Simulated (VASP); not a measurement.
Here is a VASP 6.6.1 calculation.

File INCAR:

```
SYSTEM = Si8Br
ALGO     = Normal         ! electronic algorithm
DIPOL    = 0.5 0.5 0.500
EDIFF    = 1E-6           ! SCF threshold, eV
ENCUT    = 520            ! plane-wave cutoff, eV
GGA      = PE             ! functional
IDIPOL   = 3            
ISIF     = 2              ! what is computed and relaxed
ISMEAR   = 0              ! smearing method
KPAR     = 4            
LASPH    = .TRUE.         ! aspherical terms in the spheres
LCHARG   = .TRUE.         ! write CHGCAR
LDIPOL   = .TRUE.       
LREAL    = .FALSE.        ! projectors in reciprocal space
LVACPOTAV= .TRUE.       
LVHAR    = .TRUE.       
LWAVE    = .FALSE.        ! write WAVECAR
NELM     = 60             ! most SCF steps
PREC     = Accurate       ! precision mode
SIGMA    = 0.03           ! smearing width, eV
```

Contents of KPOINTS:

```
k-points
0
G
  8 8 1
  0 0 0
```

File POSCAR:

```
Si8Br                                   
1.0
    3.8668983000      0.0000000000      0.0000000000
   -1.9334491000      3.3488322000      0.0000000000
    0.0000000000      0.0000000000     41.3904973200
  Si              Br            
    16     2
Direct
     0.0000000000000000    0.0000000000000000    0.2237332858228129
     0.6666669999999968    0.3333330000000032    0.2423363002825484
     0.6666669999999968    0.3333330000000032    0.2996260680498296
     0.3333330000000032    0.6666669999999968    0.3187319133818913
     0.3333330000000032    0.6666669999999968    0.3759564055143110
     0.0000000000000000    1.0000000000000000    0.3950577030395612
     0.0000000000000000    0.0000000000000000    0.4523076843656593
     0.6666669999999968    0.3333330000000032    0.4713866327126583
     0.6666669999999968    0.3333330000000032    0.5286109372873395
     0.3333330000000032    0.6666669999999968    0.5476898856343385
     0.3333330000000032    0.6666669999999968    0.6049422969604389
     0.0000000000000000    0.0000000000000000    0.6240435944856892
     0.0000000000000000    0.0000000000000000    0.6812680866181087
     0.6666669999999968    0.3333330000000032    0.7003739319501704
     0.6666669999999968    0.3333330000000032    0.7576636997174515
     0.3333330000000032    0.6666669999999968    0.7762667141771873
     0.3333330000000032    0.6666669999999968    0.8304563767571541
     0.0000000000000000    0.0000000000000000    0.1695436232428460
```

Potentials or basis: VASP PAW PBE potentials, release 64 (Si, Br).

Command:

```sh
$ cat potpaw_PBE.64/Si/POTCAR potpaw_PBE.64/Br/POTCAR > POTCAR
$ mpirun -np 4 vasp_std > vasp.out
```

Question: Predict the ionisation potential of the upper face.

Answer: 5.37 eV.

Question: Predict the band gap on the k mesh.

Answer: 0.75 eV, indirect (least direct gap 1.47 eV).

Question: Estimate the largest force.

Answer: 0.009 eV/Å.

Forces in eV/Å, atoms in the order of the input:
```
Si   0.000  0.000  0.001
Si   0.000  0.000  0.003
Si   0.000  0.000  0.004
Si   0.000  0.000  0.004
Si   0.000  0.000  0.005
Si   0.000  0.000  0.000
Si   0.000  0.000 -0.009
Si   0.000  0.000 -0.002
Si   0.000  0.000  0.002
Si   0.000  0.000  0.009
Si   0.000  0.000  0.000
Si   0.000  0.000 -0.005
Si   0.000  0.000 -0.004
Si   0.000  0.000 -0.004
Si   0.000  0.000 -0.003
Si   0.000  0.000 -0.001
Br   0.000  0.000 -0.002
Br   0.000  0.000  0.002
```

As with any semilocal functional, this PBE gap is likely too small.

Cost: the VASP run behind this needed 5.8 min of wall time on 4 MPI ranks of Intel Xeon Platinum 8259CL (Skylake/Cascade Lake). The host was shared with other jobs.
